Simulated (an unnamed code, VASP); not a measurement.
One calculation of PbSeS, two programs

```
Pb S Se
1.0
     3.88275    0.00000    0.00000
    -1.94138    3.36256    0.00000
     0.00000    0.00000   32.00000
Pb S Se
1 1 1
Direct
  0.00000 0.00000 0.50169
  0.33333 0.66667 0.54962
  0.66667 0.33333 0.44869
```

The cell was built by a generator and needn't be a form met in nature.

Alike in both runs: functional PBE; dispersion D3(BJ); k mesh 12 × 12 × 1; occupations gaussian, width 0.01 eV; no spin polarisation.

The unnamed code relaxed the structure, and its values are those at the end. VASP's run is a single point on that final structure, the one shown.

|  | VASP | unnamed code |
| --- | --- | --- |
| version | VASP 6.6.1 | unnamed code |
| potentials or method | VASP PAW PBE potentials, release 64 (Pb_d, S, Se) | scalar-relativistic, plane waves, PAW |
| plane-wave cutoff (eV) | 520 | 420 |
| valence electrons in the cell | 26 | 36 |

```csv
,VASP,unnamed code,unnamed code less VASP
gap on the k mesh at the Fermi level (eV),0.20,0.20,+0.007
least direct gap on the mesh (eV),0.56,0.57,+0.006
rms of the force components (eV/Å),0.006,0.001,-0.0047
```

With one functional, cell and mesh, what is left measures potentials, basis and numerics. The two sets of potentials don't hold the same shells in valence.

Caveats: spin-orbit coupling is left out, which as a rule narrows the gap of such compounds by several tenths of an eV.
